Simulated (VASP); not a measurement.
Here is the system:

```
CELL_PARAMETERS angstrom
      0.00000     1.75634     1.75634
      1.75634     0.00000     1.75634
      1.75634     1.75634     0.00000
ATOMIC_POSITIONS crystal
  Ni 0.00000 0.00000 0.00000
```
Starting moments (μB, in the order of the record's atoms Ni): 0.6.

Method: PBE GGA, VASP's PBE PAW potentials (set 64) (plane waves; VASP 6.6.1). Numerical set-up: 480 eV cut-off, 16×16×16 Γ-centred mesh, first-order Methfessel-Paxton smearing of 0.10 eV, potentials Ni.

Each relaxation starts from this cell; other phases were not tried. The starting cell is not at zero pressure: with this method it is already under 0.55 GPa, so the volume changes are counted from that pressure, not from zero.

Problem. The cell is relaxed at 1 GPa. What happens?

Solution. The volume per atom goes from 10.84 to 10.81 Å³ (-0.2 %), and the conventional cubic cell (four atoms) becomes a = b = c = 3.5100 Å, α = β = γ = 90.00°, space group Fm-3m.

Problem. The cell is relaxed at 2 GPa. What happens?

Solution. The volume per atom goes from 10.84 to 10.76 Å³ (-0.7 %), and the conventional cubic cell (four atoms) becomes a = 3.5043 Å, b = 3.5043 Å, c = 3.5043 Å, α = 90.00°, β = 90.00°, γ = 90.00°, space group Fm-3m.

Failed runs are left out, and for metals the shear rows, which the mesh's noise covers.

The compound is Ni in the fcc structure. The spin order is the one that the start imposed; others were not tried in this run.
